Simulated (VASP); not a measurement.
NaBr (rock salt): the lattice constant a from VASP (plane waves, PAW) at several levels of theory. Static lattice.

```csv
level,lattice constant a (Å)
LDA,5.788
PBE,6.037
PBEsol,5.932
SCAN,5.907
r2SCAN,5.937
```

The cell of the LDA run:

```cif
data_BrNa
_chemical_formula_sum 'Na1 Br1'
_space_group_name_H-M_alt 'P 1'
_space_group_IT_number 1
_cell_length_a 4.09257
_cell_length_b 4.09257
_cell_length_c 4.09257
_cell_angle_alpha 60.000
_cell_angle_beta 60.000
_cell_angle_gamma 60.000
loop_
_space_group_symop_operation_xyz
  'x, y, z'
loop_
_atom_site_label
_atom_site_type_symbol
_atom_site_fract_x
_atom_site_fract_y
_atom_site_fract_z
_atom_site_occupancy
Na1 Na 0.00000 0.00000 0.00000 1
Br1 Br 0.50000 0.50000 0.50000 1
```

Only levels that ran to the end are used. Left out are those held back, those with too coarse a band path, GW runs whose mesh misses a band edge, hybrids' fits of cells that aren't cubic and levels without matching references; a question may draw on a part of the rest.

The compound is NaBr in the rock salt structure.
